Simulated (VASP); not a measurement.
# PmTe with PBEsol: from relaxation to properties

Aim: relax PmTe, then compute properties on the relaxed cell. The steps: full relaxation (PBEsol), second relaxation, single point with fields (PBEsol), band structure (PBEsol), density of states (PBEsol), band structure (r2SCAN), elastic tensor by finite strains (PBEsol), core levels (PBEsol) and independent-particle dielectric function (PBEsol). The cell is invented: it takes the structure of a Materials Project entry for PmS (space group 225 there), with some of its atoms replaced by other elements, volume scaled by an estimate. It may not be a known or stable phase.

Method: PBEsol, spin-polarised from a ferromagnetic start (one magnetic atom a cell); plane waves and PAW (Pm, Te), in the first sound run; inputs show where later runs differ, in VASP 6.6.1.

### 1. The structure

Before any relaxation, the start is as follows. It takes space group Fm-3m (No. 225, cubic). Conventional cell: a = 6.105 Å, b = 6.105 Å, c = 6.105 Å, α = 90.00°, β = 90.00°, γ = 90.00°. Pm has 6 Te at 3.05 Å nearest. Nearest to Te lie 6 Pm at 3.05 Å. It derives from PmS. It takes the structure of a Materials Project entry for PmS (space group 225 there), with some of its atoms replaced by other elements, volume scaled by an estimate. Farther neighbours and most contacts between anions are not listed.

Coordinates:

```
Pm Te
1.0
     0.00000    3.05235    3.05235
     3.05235    0.00000    3.05235
     3.05235    3.05235    0.00000
Pm Te
1 1
Direct
  0.00000 0.00000 0.00000
  0.50000 0.50000 0.50000
```

### 2. Full relaxation (PBEsol)

Properties are meant for the cell that this level of theory prefers, so cell and atoms are relaxed first (ISIF = 3) until forces and stress are small; EDIFFG sets the threshold. PBEsol restores the gradient expansion of exchange and is tuned for the cells of solids.

INCAR reads:

```
SYSTEM = PmTe
PREC = Accurate
ENCUT = 450
EDIFF = 1E-06
NELM = 100
ISMEAR = 0
SIGMA = 0.05
LREAL = .FALSE.
ALGO = Normal
GGA = PS
ISPIN = 2
MAGMOM = 4 0
LMAXMIX = 6
LORBIT = 11
LWAVE = .FALSE.
LCHARG = .FALSE.
IBRION = 2
NSW = 60
ISIF = 3
EDIFFG = -0.01
```

POSCAR reads:

```
PmTe
1.0
    0.0000000000      3.0523460000      3.0523460000
    3.0523460000      0.0000000000      3.0523460000
    3.0523460000      3.0523460000      0.0000000000
Pm Te
1 1
Direct
    0.0000000000      0.0000000000      0.0000000000
    0.5000000000      0.5000000000      0.5000000000
```

KPOINTS reads:

```
Automatic mesh
0
Gamma
8 8 8
0 0 0
```

PAW data sets: Pm and Te (PBE family, release 64).

On the command line:

```bash
$ mpirun -np 1 vasp_std
```

Output:

```text
[banner, memory and clock lines left out]
running    1 mpi-ranks, on    1 nodes
 distrk:  each k-point on    1 cores,    1 groups
 distr:  one band on    1 cores,    1 groups

 POSCAR found type information on POSCAR PmTe
 POSCAR found :  2 types and       2 ions
|                                                                             |
|               ----> ADVICE to this user running VASP <----                  |
|                                                                             |
|     You enforced a specific xc type in the INCAR file but a different       |
|     [... a line on the potential file left out ...]
|     I HOPE YOU KNOW WHAT YOU ARE DOING!                                     |
|                                                                             |

 LDA part: xc-table for (Slater+PW92), standard interpolation
 POSCAR, INCAR and KPOINTS ok, starting setup
 FFT: planning ... GRIDC
 FFT: planning ... GRID_SOFT
 FFT: planning ... GRID
 WAVECAR not read
 entering main loop
       N       E                     dE             d eps       ncg     rms          rms(c)
DAV:   1     0.156962029642E+03    0.15696E+03   -0.78884E+03  1856   0.157E+03
DAV:   2     0.574236567760E+01   -0.15122E+03   -0.14332E+03  2424   0.256E+02
DAV:   3    -0.126996654820E+02   -0.18442E+02   -0.18223E+02  2800   0.116E+02
DAV:   4    -0.133141653652E+02   -0.61450E+00   -0.60727E+00  2992   0.197E+01
DAV:   5    -0.133450343529E+02   -0.30869E-01   -0.30824E-01  2704   0.388E+00    0.311E+01
DAV:   6    -0.162035693957E+02   -0.28585E+01   -0.18756E+01  2768   0.455E+01    0.200E+01
DAV:   7    -0.147572058292E+02    0.14464E+01   -0.16495E+01  3048   0.491E+01    0.165E+01
DAV:   8    -0.146809216958E+02    0.76284E-01   -0.17953E+00  2944   0.115E+01    0.742E+00
DAV:   9    -0.146240091471E+02    0.56913E-01   -0.22156E-01  3072   0.474E+00    0.314E+00
DAV:  10    -0.146237611346E+02    0.24801E-03   -0.17031E-01  3016   0.362E+00    0.980E-01
DAV:  11    -0.146333715428E+02   -0.96104E-02   -0.48365E-02  3264   0.156E+00    0.539E-01
DAV:  12    -0.146339767262E+02   -0.60518E-03   -0.65156E-03  2976   0.750E-01    0.234E-01
DAV:  13    -0.146336111122E+02    0.36561E-03   -0.25122E-03  2760   0.363E-01    0.181E-01
DAV:  14    -0.146333749110E+02    0.23620E-03   -0.69163E-04  3216   0.193E-01    0.454E-02
DAV:  15    -0.146334090689E+02   -0.34158E-04   -0.40001E-05  2840   0.580E-02    0.291E-02
DAV:  16    -0.146334074337E+02    0.16352E-05   -0.10233E-05  2160   0.208E-02    0.116E-02
DAV:  17    -0.146334063791E+02    0.10546E-05   -0.36027E-06  1600   0.179E-02    0.401E-03
DAV:  18    -0.146334061620E+02    0.21709E-06   -0.36901E-07  1424   0.950E-03
   1 F= -.14633406E+02 E0= -.14625781E+02  d E =-.146334E+02  mag=     4.7648
 curvature:   0.00 expect dE= 0.000E+00 dE for cont linesearch  0.000E+00
 trial: gam= 0.00000 g(F)=  0.385E-60 g(S)=  0.304E+00 ort = 0.000E+00 (trialstep = 0.100E+01)
 search vector abs. value=  0.304E+00
 bond charge predicted
       N       E                     dE             d eps       ncg     rms          rms(c)
DAV:   1    -0.321503558614E+02   -0.17517E+02   -0.13478E+02  2264   0.150E+02    0.514E+01
DAV:   2    -0.154426786910E+03   -0.12228E+03   -0.26578E+03  3472   0.419E+02    0.111E+02
DAV:   3    -0.541357047440E+02    0.10029E+03   -0.78526E+01  2912   0.832E+01    0.631E+01
DAV:   4    -0.215483710530E+02    0.32587E+02   -0.35980E+01  3080   0.467E+01    0.390E+01
DAV:   5    -0.144622501055E+02    0.70861E+01   -0.44281E+01  3496   0.408E+01    0.225E+01
DAV:   6    -0.151525040572E+02   -0.69025E+00   -0.12103E+00  2568   0.927E+00    0.145E+01
DAV:   7    -0.156043235960E+02   -0.45182E+00   -0.80592E-01  3208   0.607E+00    0.131E+01
DAV:   8    -0.156808973109E+02   -0.76574E-01   -0.55702E-01  3288   0.483E+00    0.132E+01
DAV:   9    -0.148966806994E+02    0.78422E+00   -0.16972E+00  3128   0.928E+00    0.754E+00
DAV:  10    -0.147710812724E+02    0.12560E+00   -0.34936E-01  3104   0.475E+00    0.901E+00
DAV:  11    -0.147041232901E+02    0.66958E-01   -0.52550E-01  3048   0.543E+00    0.651E+00
DAV:  12    -0.147158489902E+02   -0.11726E-01   -0.18262E-01  3320   0.333E+00    0.486E+00
DAV:  13    -0.147956011653E+02   -0.79752E-01   -0.24645E-01  3096   0.387E+00    0.340E+00
DAV:  14    -0.147257079602E+02    0.69893E-01   -0.13670E-01  2960   0.352E+00    0.246E+00
DAV:  15    -0.147194062456E+02    0.63017E-02   -0.27948E-02  3024   0.125E+00    0.133E+00
DAV:  16    -0.147114617052E+02    0.79445E-02   -0.55218E-03  3104   0.809E-01    0.221E+00
DAV:  17    -0.147111806205E+02    0.28108E-03   -0.11804E-02  3112   0.849E-01    0.141E+00
DAV:  18    -0.147121928392E+02   -0.10122E-02   -0.22205E-02  3120   0.109E+00    0.205E-01
DAV:  19    -0.147121035471E+02    0.89292E-04   -0.89208E-04  2840   0.301E-01    0.109E-01
DAV:  20    -0.147120763693E+02    0.27178E-04   -0.34955E-04  3272   0.153E-01    0.506E-02
DAV:  21    -0.147120856143E+02   -0.92451E-05   -0.72101E-05  2944   0.632E-02    0.682E-02
DAV:  22    -0.147120895162E+02   -0.39018E-05   -0.17766E-05  2968   0.311E-02    0.457E-02
DAV:  23    -0.147120810822E+02    0.84340E-05   -0.10403E-05  2056   0.341E-02    0.247E-02
DAV:  24    -0.147120766838E+02    0.43984E-05   -0.10845E-05  2208   0.308E-02    0.140E-02
DAV:  25    -0.147120760849E+02    0.59888E-06   -0.16656E-06  1656   0.137E-02
   2 F= -.14712076E+02 E0= -.14703262E+02  d E =-.786699E-01  mag=     4.8700
[...]
3 F= -.14731124E+02 E0= -.14722696E+02  d E =-.977180E-01  mag=     4.8559
 curvature:  -0.35 expect dE=-0.176E-04 dE for cont linesearch -0.176E-04
 ZBRENT: interpolating
 opt :   0.6901  next Energy=   -14.731147 (dE=-0.977E-01)
 bond charge predicted
       N       E                     dE             d eps       ncg     rms          rms(c)
DAV:   1    -0.147338541771E+02   -0.27302E-02   -0.32237E-02  2528   0.182E+00    0.577E-01
DAV:   2    -0.147383388080E+02   -0.44846E-02   -0.11251E-01  2928   0.298E+00    0.159E+00
DAV:   3    -0.147311263030E+02    0.72125E-02   -0.53093E-02  2944   0.202E+00    0.150E-01
DAV:   4    -0.147311200638E+02    0.62392E-05   -0.71123E-04  2704   0.181E-01    0.603E-02
DAV:   5    -0.147310940596E+02    0.26004E-04   -0.22910E-04  3104   0.107E-01    0.214E-02
DAV:   6    -0.147310893332E+02    0.47263E-05   -0.10354E-05  3016   0.330E-02    0.125E-02
DAV:   7    -0.147310896868E+02   -0.35357E-06   -0.47469E-06  2472   0.202E-02
   4 F= -.14731090E+02 E0= -.14722641E+02  d E =-.976835E-01  mag=     4.8569
 curvature:  -0.45 expect dE=-0.736E-05 dE for cont linesearch -0.736E-05
 trial: gam= 0.00000 g(F)=  0.317E-60 g(S)=  0.165E-04 ort =-0.224E-02 (trialstep = 0.938E+00)
 search vector abs. value=  0.165E-04
 reached required accuracy - stopping structural energy minimisation
```

It took 4.9 min on 1 MPI rank of Intel Xeon Platinum 8488C (Sapphire Rapids), shared host; peak memory 0.22 GiB.

Lines that name or quote the potential files are left out of all logs, and their timing lines are given in words.

Parts of OUTCAR (step 2):

```text
ion  position               nearest neighbor table
   1  0.000  0.000  0.000-   2 3.05   2 3.05   2 3.05   2 3.05   2 3.05   2 3.05
   2  0.500  0.500  0.500-   1 3.05   1 3.05   1 3.05   1 3.05   1 3.05   1 3.05

  LATTYP: Found a face centered cubic cell.
 ALAT       =     6.1046920000

 Subroutine GETGRP returns: Found 48 space group operations
 (whereof 48 operations were pure point group operations)

The static configuration has the point symmetry O_h .

 Found     29 irreducible k-points:

   k-points           NKPTS =     29   k-points in BZ     NKDIM =     29   number of bands    NBANDS=     16

   dimension x,y,z NGX =    30 NGY =   30 NGZ =   30
   dimension x,y,z NGXF=    60 NGYF=   60 NGZF=   60

   ENCUT  =  450.0 eV  33.07 Ry    5.75 a.u.   7.47  7.47  7.47*2*pi/ulx,y,z

   NELECT =      21.0000    total number of electrons

 k-points in reciprocal lattice and weights: Automatic mesh
   0.00000000  0.00000000  0.00000000       0.002
   0.12500000  0.00000000  0.00000000       0.016
   0.25000000  0.00000000  0.00000000       0.016
   0.37500000  0.00000000  0.00000000       0.016
   0.50000000  0.00000000  0.00000000       0.008
   0.12500000  0.12500000  0.00000000       0.012
   0.25000000  0.12500000  0.00000000       0.047
   0.37500000  0.12500000  0.00000000       0.047
   0.50000000  0.12500000  0.00000000       0.047
[...]
-0.37500000  0.50000000  0.12500000       0.023
  -0.25000000  0.50000000  0.25000000       0.012

 average (electrostatic) potential at core
       1 -75.1289       2 -87.4634

 E-fermi :   6.9570

 spin component 1
 k-point     1 :       0.0000    0.0000    0.0000
  band No.  band energies     occupation
    ...
      8       5.0166      1.00000
      9       6.7838      1.00000
     10       6.7838      1.00000
     11       6.7838      1.00000
     12       6.9090      0.91288
     13       7.4670      0.00000
     14       7.4670      0.00000
     15       7.5142      0.00000
     16       7.5142      0.00000

 k-point     2 :       0.1250    0.0000    0.0000
  band No.  band energies     occupation
    ...
      8       4.7085      1.00000
      9       6.7442      1.00000
     10       6.7442      1.00000
     11       6.7846      1.00000
     12       6.8436      0.99934
     13       7.1074      0.00001
     14       7.1683      0.00000
     15       7.1683      0.00000
     16       7.7875      0.00000

 k-point     3 :       0.2500    0.0000    0.0000
  band No.  band energies     occupation
    ...
      8       4.1366      1.00000
      9       6.6918      1.00000
     10       6.6918      1.00000
     11       6.7663      1.00000
     12       6.7867      1.00000
     13       7.0129      0.05691
     14       7.0129      0.05691
     15       7.0524      0.00350
     16       8.2088      0.00000

 k-point     4 :       0.3750    0.0000    0.0000
  band No.  band energies     occupation
    ...
      8       3.6994      1.00000
      9       6.6633      1.00000
     10       6.6633      1.00000
     11       6.7762      1.00000
     12       6.7887      1.00000
     13       6.9614      0.45116
     14       6.9614      0.45114
     15       7.0571      0.00232
     16       8.7598      0.00000

 k-point     5 :       0.5000    0.0000    0.0000
  band No.  band energies     occupation
    ...
     10       6.6551      1.00000
     11       6.7896      1.00000
     12       6.7932      1.00000
     13       6.9488      0.59166
     14       6.9488      0.59164
     15       7.0646      0.00117
     16       9.5912      0.00000

 k-point     6 :       0.1250    0.1250    0.0000
  band No.  band energies     occupation
    ...
      8       4.8228      1.00000
      9       6.7520      1.00000
     10       6.7520      1.00000
     11       6.7620      1.00000
     12       6.7921      1.00000
     13       7.0943      0.00005
     14       7.2041      0.00000
     15       7.2041      0.00000
     16       7.2685      0.00000

  Total       -0.0151038     -0.0151038     -0.0151038     -0.0000000     -0.0000000      0.0000000
  in kB       -0.3847443     -0.3847443     -0.3847443     -0.0000000     -0.0000000      0.0000000
  external PRESSURE =      -0.3847443 kB  Pullay stress =       0.0000000 kB

  energy-cutoff  :      450.00
  volume of cell :       62.90
      direct lattice vectors                 reciprocal lattice vectors
    -0.000000000  3.156441416  3.156441416    -0.158406235  0.158406235  0.158406235
     3.156441416 -0.000000000  3.156441416     0.158406235 -0.158406235  0.158406235
     3.156441416  3.156441416 -0.000000000     0.158406235  0.158406235 -0.158406235

 POSITION                                       TOTAL-FORCE (eV/Angst)
 -----------------------------------------------------------------------------------
     -0.00000      3.15644      3.15644         0.000000      0.000000      0.000000
      3.15644      3.15644      3.15644         0.000000     -0.000000     -0.000000
 -----------------------------------------------------------------------------------
    total drift:                                0.000000      0.000000      0.000000

  FREE ENERGIE OF THE ION-ELECTRON SYSTEM (eV)
  ---------------------------------------------------
  free  energy   TOTEN  =       -14.7310896868 eV

  energy  without entropy=      -14.7141919522  energy(sigma->0) =      -14.72264082

 reached required accuracy - stopping structural energy minimisation

 total charge
# of ion       s       p       d       f       tot
--------------------------------------------------
    1        1.993   5.552   0.397   4.483  12.424
    2        1.342   2.140   0.027   0.000   3.508
--------------------------------------------------
tot          3.334   7.692   0.423   4.483  15.932

 magnetization (x)
# of ion       s       p       d       f       tot
--------------------------------------------------
    1       -0.015   0.001   0.084   4.441   4.511
    2       -0.008  -0.062   0.013   0.000  -0.057
--------------------------------------------------
tot         -0.022  -0.061   0.097   4.441   4.454

[... 6 further parts left out ...]
```

CONTCAR:

```
PmTe
   1.00000000000000
    -0.0000000000000000    3.1564414157105860    3.1564414157105860
     3.1564414157105860   -0.0000000000000000    3.1564414157105860
     3.1564414157105860    3.1564414157105860   -0.0000000000000000
  Pm              Te
     1     1
Direct
     1.0000000000000000    0.0000000000000000    0.0000000000000000
     0.5000000000000000    0.5000000000000000    0.5000000000000000
```

The cell holds one magnetic atom, so no antiferromagnetic order fits into it. The k-mesh is coarse for a metal. Without U or exact exchange f electrons of an open shell on Pm come out too delocalised, which can shrink the cell and pin f bands at the Fermi level. LASPH is off, so gradient terms of the non-spherical density inside the spheres are left out; for open d or f shells this can shift gaps and moments. The PAW data sets were made with PBE, which is usual practice but a small mismatch for other functionals. After so large a change of volume the plane waves of the start cell no longer fit, so the final stress carries a basis-set error. The run keeps the 48 symmetry operations of its start, so it cannot find a distortion of lower symmetry.

Step by step:

```csv
step,energy less that of the first step (eV),largest force (eV/Å),pressure (GPa),volume (Å³)
1,0.0000,0.0000,5.77,56.88
2,-0.0787,0.0000,-1.75,65.73
3,-0.0977,0.0000,0.07,62.77
4,-0.0977,0.0000,-0.04,62.90
```

```csv
"conventional cell, symmetrised",before,after,change
a (Å),6.105,6.313,+3.4 %
b (Å),6.105,6.313,+3.4 %
c (Å),6.105,6.313,+3.4 %
volume (Å³/atom),28.44,31.45,+10.6 %
```

Final coordinates:

```xyz
2
Lattice="0.0000 3.1564 3.1564 3.1564 0.0000 3.1564 3.1564 3.1564 0.0000" Properties=species:S:1:pos:R:3 pbc="T T T"
Pm    0.0000    0.0000    0.0000
Te    3.1564    3.1564    3.1564
```

This step gave:

```yaml
electrons: 21
bands: 16
irreducible_k_points: 29
symmetry_operations: 48
free_energy_toten: -14.73 eV
energy_at_zero_smearing: -14.72 eV
fermi_energy: 6.957 eV
pressure: -0.03847 GPa
moment_of_the_cell_from_the_last_line_of_the_log: 4.857 μB
metallic_judged_on_the_points_sampled: yes
scf_cycles_over_all_ionic_steps: 64
```

Spin moment in the PAW sphere by atom:

```csv
atom,spin moment in the PAW sphere (μB)
Pm1,4.51
Te2,-0.06
```

It ends with forces that vanish by symmetry and a pressure of -0.04 GPa.

(Continued in part 2 of 5.)

[Lines on the potential files, build, host, timing and source positions are cut from VASP's logs without a mark.]

[Logs are printed without paths, hosts, clocks, repeated set-up lines and the standing remarks that a program may print on its own settings, such as how far it seeks lower states.]

[Hosts, paths, dates, database ids (printed as entryN), source tags and the programs' standing remarks are cut or masked in the printed files.]

[A measured line is paired with the nearest computed mode of its activity, which favours agreement.]

[In band tables of VASP the shares of atoms and orbitals are scaled to a sum of 1 inside the atoms' spheres.]
